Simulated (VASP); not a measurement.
These are optB86b-vdW, VASP's PBE PAW potentials (set 64) (plane waves; VASP 6.6.1) values and carry that method's errors.

VASP input:

### INCAR
```
SYSTEM = Te
PREC = Accurate
ENCUT = 520
EDIFF = 1E-7
NELM = 100
ALGO = Normal
LREAL = .FALSE.
LASPH = .TRUE.
ISMEAR = -5
GGA = MK
PARAM1 = 0.1234
PARAM2 = 1.0
LUSE_VDW = .TRUE.
AGGAC = 0.0
LMAXMIX = 4
LWAVE = .FALSE.
LCHARG = .TRUE.
LORBIT = 11
NEDOS = 601
ISIF = 2
LEFG = .TRUE.
```

File POSCAR:
```
Te
1.0
  2.1958038589  -3.8032435601   0.0000000000
  2.1958038589   3.8032435601   0.0000000000
  0.0000000000   0.0000000000   6.0132054813
Te
3
Direct
  0.0000000000   0.2783722336   0.6666670000
  0.7216277664   0.7216277664   0.0000000000
  0.2783722336   0.0000000000   0.3333330000
```

**KPOINTS**
```
Automatic mesh
0
Gamma
7 7 4
0 0 0
```

POTCAR, in this order: Te (PBE.64 set). Program: vasp_std.

Output of the run:

**OUTCAR**
```
 ion  position               nearest neighbor table
   1  0.000  0.278  0.667-   2 2.92   3 2.92   2 3.42   2 3.42   3 3.42   3 3.42
   2  0.722  0.722  0.000-   3 2.92   1 2.92   1 3.42   3 3.42   3 3.42   1 3.42
   3  0.278  0.000  0.333-   2 2.92   1 2.92   2 3.42   2 3.42   1 3.42   1 3.42
  LATTYP: Found a hexagonal cell.
 ALAT       =     4.3916074693
 C/A-ratio  =     1.3692493064
 Subroutine PRICEL returns:
 Original cell was already a primitive cell.
 Subroutine GETGRP returns: Found  6 space group operations
The static configuration has the point symmetry C_2 .
 The point group associated with its full space group is D_3 .
The dynamic configuration has the point symmetry C_2 .
 Subroutine INISYM returns: Found  6 space group operations
 Subroutine IBZKPT returns following result:
 Found     28 irreducible k-points:

 Following reciprocal coordinates:
            Coordinates               Weight
  0.000000  0.000000  0.000000      1.000000
  0.142857  0.000000  0.000000      6.000000
  0.285714 -0.000000  0.000000      6.000000
  0.428571  0.000000  0.000000      6.000000
  0.142857  0.142857  0.000000      6.000000
  0.285714  0.142857  0.000000     12.000000
  0.428571  0.142857  0.000000      6.000000
  0.285714  0.285714  0.000000      6.000000
  0.000000  0.000000  0.250000      2.000000
  0.142857  0.000000  0.250000      6.000000
  0.000000  0.142857  0.250000      6.000000
  0.285714 -0.000000  0.250000      6.000000
 -0.000000  0.285714  0.250000      6.000000
  0.428571  0.000000  0.250000      6.000000
  0.000000  0.428571  0.250000      6.000000
  0.142857  0.142857  0.250000     12.000000
  0.285714  0.142857  0.250000     12.000000
 -0.142857  0.428571  0.250000     12.000000
  0.428571  0.142857  0.250000     12.000000
  0.285714  0.285714  0.250000     12.000000
  0.000000  0.000000  0.500000      1.000000
  0.142857  0.000000  0.500000      6.000000
  0.285714 -0.000000  0.500000      6.000000
  0.428571  0.000000  0.500000      6.000000
  0.142857  0.142857  0.500000      6.000000
  0.285714  0.142857  0.500000     12.000000
  0.428571  0.142857  0.500000      6.000000
  0.285714  0.285714  0.500000      6.000000
   k-points           NKPTS =     28   k-points in BZ     NKDIM =     28   number of bands    NBANDS=     13
   number of dos      NEDOS =    601   number of ions     NIONS =      3
   total plane-waves  NPLWV =  62208
   dimension x,y,z NGX =    36 NGY =   36 NGZ =   48
   dimension x,y,z NGXF=    72 NGYF=   72 NGZF=   96
   ions per type =               3
   PREC   = accura    normal or accurate (medium, high low for compatibility)
   ISTART =      0    job   : 0-new  1-cont  2-samecut
   ICHARG =      2    charge: 1-file 2-atom 10-const
   ISPIN  =      1    spin polarized calculation?
   LNONCOLLINEAR =      F non collinear calculations
   LSORBIT =      F    spin-orbit coupling
   INIWAV =      1    electr: 0-lowe 1-rand  2-diag
   ENCUT  =  520.0 eV  38.22 Ry    6.18 a.u.   8.17  8.17 11.18*2*pi/ulx,y,z
   NELM   =    100;   NELMIN=  2; NELMDL= -5     # of ELM steps
   EDIFF  = 0.1E-06   stopping-criterion for ELM
   LREAL  =      F    real-space projection
   NLSPLINE    = F    spline interpolate recip. space projectors
   LMAXMIX     =    4 max onsite mixed and CHGCAR
   VOSKOWN=      0    Vosko Wilk Nusair interpolation
   EDIFFG = 0.1E-05   stopping-criterion for IOM
   NSW    =      0    number of steps for IOM
   NBLOCK =      1;   KBLOCK =      1    inner block; outer block
   IBRION =     -1    ionic relax: 0-MD 1-quasi-New 2-CG
   NFREE  =      0    steps in history (QN), initial steepest desc. (CG)
   ISIF   =      2    stress and relaxation
   ISYM   =      2    0-nonsym 1-usesym 2-fastsym
   TEIN   =    0.0    initial temperature
...
```

**OSZICAR**
```
       N       E                     dE             d eps       ncg     rms          rms(c)
DAV:   1     0.831308167490E+02    0.83131E+02   -0.65649E+03   728   0.111E+03
DAV:   2     0.167590169499E+01   -0.81455E+02   -0.78736E+02   946   0.154E+02
DAV:   3    -0.389216300811E+01   -0.55681E+01   -0.55220E+01   883   0.459E+01
DAV:   4    -0.399939498458E+01   -0.10723E+00   -0.10711E+00   920   0.768E+00
DAV:   5    -0.400125234083E+01   -0.18574E-02   -0.18573E-02   892   0.958E-01    0.124E+01
DAV:   6    -0.399018326153E+01    0.11069E-01   -0.17884E-02   788   0.943E-01    0.780E+00
DAV:   7    -0.399096963337E+01   -0.78637E-03   -0.37629E-02   753   0.140E+00    0.280E-01
DAV:   8    -0.399043688545E+01    0.53275E-03   -0.63511E-03   738   0.516E-01    0.145E-01
DAV:   9    -0.399046701701E+01   -0.30132E-04   -0.17885E-04   927   0.104E-01    0.107E-01
DAV:  10    -0.399050396200E+01   -0.36945E-04   -0.46951E-05   748   0.537E-02    0.290E-02
DAV:  11    -0.399049912052E+01    0.48415E-05   -0.17788E-05   768   0.303E-02    0.149E-02
DAV:  12    -0.399049919443E+01   -0.73911E-07   -0.20144E-06   843   0.937E-03    0.484E-03
DAV:  13    -0.399049914956E+01    0.44877E-07   -0.34602E-07   730   0.443E-03
   1 F= -.39904991E+01 E0= -.39904991E+01  d E =0.000000E+00
```

File OUTCAR:
```
------------------------ aborting loop because EDIFF is reached ----------------------------------------
  FORCE on cell =-STRESS in cart. coord.  units (eV):
  Direction    XX          YY          ZZ          XY          YZ          ZX
  --------------------------------------------------------------------------------------
  Total        0.0001818      0.0001818     -0.0532477      0.0000000      0.0000000      0.0000000
  in kB        0.0028999      0.0028999     -0.8494297      0.0000000      0.0000000      0.0000000
  external PRESSURE =      -0.2812099 kB  Pullay stress =       0.0000000 kB
  volume of cell :      100.43
      direct lattice vectors                 reciprocal lattice vectors
     2.195803859 -3.803243560  0.000000000     0.227707041 -0.131466732  0.000000000
     2.195803859  3.803243560  0.000000000     0.227707041  0.131466732  0.000000000
     0.000000000  0.000000000  6.013205481     0.000000000  0.000000000  0.166300653
 POSITION                                       TOTAL-FORCE (eV/Angst)
 -----------------------------------------------------------------------------------
      0.61125      1.05872      4.00881         0.002024      0.003505     -0.000000
      3.16911      0.00000      0.00000        -0.004048      0.000000     -0.000000
      0.61125     -1.05872      2.00440         0.002024     -0.003505      0.000000
 -----------------------------------------------------------------------------------
    total drift:                               -0.000181     -0.000395      0.000015
  FREE ENERGIE OF THE ION-ELECTRON SYSTEM (eV)
  ---------------------------------------------------
  free  energy   TOTEN  =        -3.9904991496 eV

  energy  without entropy=       -3.9904991496  energy(sigma->0) =       -3.99049915

 total charge

# of ion       s       p       d       tot
------------------------------------------
    1        1.437   1.803   0.042   3.282
    2        1.437   1.803   0.042   3.282
    3        1.437   1.803   0.042   3.282
--------------------------------------------------
tot          4.312   5.409   0.125   9.846

 Electric field gradients after diagonalization (V/A^2)
 (convention: |V_zz| > |V_xx| > |V_yy|)
----------------------------------------------------------------------
 ion       V_xx      V_yy      V_zz     asymmetry (V_yy - V_xx)/ V_zz
----------------------------------------------------------------------
   1     326.627   158.394  -485.021       0.347
   2     326.627   158.394  -485.020       0.347
   3     326.627   158.394  -485.021       0.347
```
(Selected blocks of OUTCAR.)

OUTCAR:
```
 val. band max:        5.8684923889   @ k =   0.2857   0.2857   0.5000

 cond. band min:       6.4054733842   @ k =   0.0000   0.0000   0.5000


 Fermi energy:         5.8849976590

 k-point     1 :       0.0000    0.0000    0.0000
  band No.  band energies     occupation
      1      -7.5642      2.00000
      2      -4.3478      2.00000
      3      -4.3478      2.00000
      4       3.1699      2.00000
      5       3.4479      2.00000
      6       3.4479      2.00000
      7       4.3808      2.00000
      8       4.3808      2.00000
      9       5.0798      2.00000
     10       6.9994      0.00000
     11       6.9994      0.00000
     12       7.6852      0.00000
     13      11.0198      0.00000

 k-point     2 :       0.1429    0.0000    0.0000
  band No.  band energies     occupation
      1      -7.4155      2.00000
      2      -4.3808      2.00000
      3      -4.3050      2.00000
      4       2.1624      2.00000
      5       2.7658      2.00000
      6       3.1000      2.00000
      7       4.8403      2.00000
      8       5.0808      2.00000
      9       5.4692      2.00000
     10       6.6365      0.00000
     11       6.8704      0.00000
     12       7.4452      0.00000
     13      10.5011      0.00000

 k-point     3 :       0.2857   -0.0000    0.0000
  band No.  band energies     occupation
      1      -6.9994      2.00000
      2      -4.5945      2.00000
      3      -4.1951      2.00000
      4       1.2910      2.00000
      5       1.9992      2.00000
      6       2.5852      2.00000
      7       4.1124      2.00000
      8       5.2217      2.00000
      9       5.2915      2.00000
     10       6.7248      0.00000
     11       6.9716      0.00000
     12       8.2096      0.00000
     13       9.4892      0.00000

 k-point     4 :       0.4286    0.0000    0.0000
  band No.  band energies     occupation
      1      -6.4764      2.00000
      2      -5.0283      2.00000
      3      -4.0939      2.00000
...
```

Unless said otherwise, spin-orbit coupling is left out, though it shifts the bands of the heavy elements here.

The compound is Te in the trig structure. It was relaxed first. The 7 7 4 mesh misses the zone corner H, near which trigonal tellurium has its band edges, so the gap between the printed band edges is wider than this functional's true gap.
